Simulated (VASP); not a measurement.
Consider the following.

```
CELL_PARAMETERS angstrom
      1.53581    -2.66010     0.00000
      1.53581     2.66010     0.00000
      0.00000     0.00000     3.47338
ATOMIC_POSITIONS crystal
  Mg 0.00000 0.00000 0.00000
  B  0.33333 0.66667 0.50000
  B  0.66667 0.33333 0.50000
```

The numbers are results of PBEsol GGA, VASP's PBE PAW potentials (set 64) (plane waves; VASP), not measurements. Run with 600 eV cut-off, 18×18×12 Γ-centred mesh, first-order Methfessel-Paxton smearing of 0.10 eV, potentials Mg B.

Each row applies one change to this cell, which was relaxed at other settings and keeps the small stress of the first row; at a fixed cut-off the stress holds a Pulay part, so it need not integrate to ΔE exactly. Stress is in GPa, positive when the cell is compressed.

| change | ΔE (meV/atom) | σxx | σyy | σzz | largest shear component, with its sign (GPa) | largest force (eV/Å) |
|---|---|---|---|---|---|---|
| none | 0.0 | -0.97 | -0.97 | 1.55 | 0.00 | 0.000 |
| isotropic strain of +0.5 % | 1.1 | -3.57 | -3.57 | -0.14 | 0.00 | 0.000 |
| isotropic strain of -0.5 % | 1.0 | 1.79 | 1.79 | 3.35 | 0.00 | 0.000 |
| isotropic strain of +1.0 % | 4.2 | -6.01 | -6.01 | -1.72 | 0.00 | 0.000 |
| isotropic strain of -1.0 % | 4.2 | 4.71 | 4.71 | 5.26 | 0.00 | 0.000 |
| isotropic strain of +1.5 % | 9.2 | -8.32 | -8.32 | -3.22 | 0.00 | 0.000 |
| isotropic strain of -1.5 % | 9.7 | 7.81 | 7.81 | 7.29 | 0.00 | 0.000 |
| isotropic strain of +2.0 % | 16.1 | -10.48 | -10.48 | -4.62 | 0.00 | 0.000 |
| isotropic strain of -2.0 % | 17.5 | 11.08 | 11.08 | 9.45 | 0.00 | 0.000 |
| isotropic strain of +2.5 % | 24.8 | -12.52 | -12.52 | -5.93 | 0.00 | 0.000 |
| isotropic strain of -2.5 % | 27.8 | 14.55 | 14.55 | 11.74 | 0.00 | 0.000 |
| isotropic strain of +3.0 % | 35.2 | -14.43 | -14.43 | -7.17 | 0.00 | 0.000 |
| isotropic strain of -3.0 % | 40.6 | 18.22 | 18.22 | 14.18 | 0.00 | 0.000 |

Failed runs are left out, and for metals the shear rows, which the mesh's noise covers.

The compound is MgB2 in the AlB2 type structure.
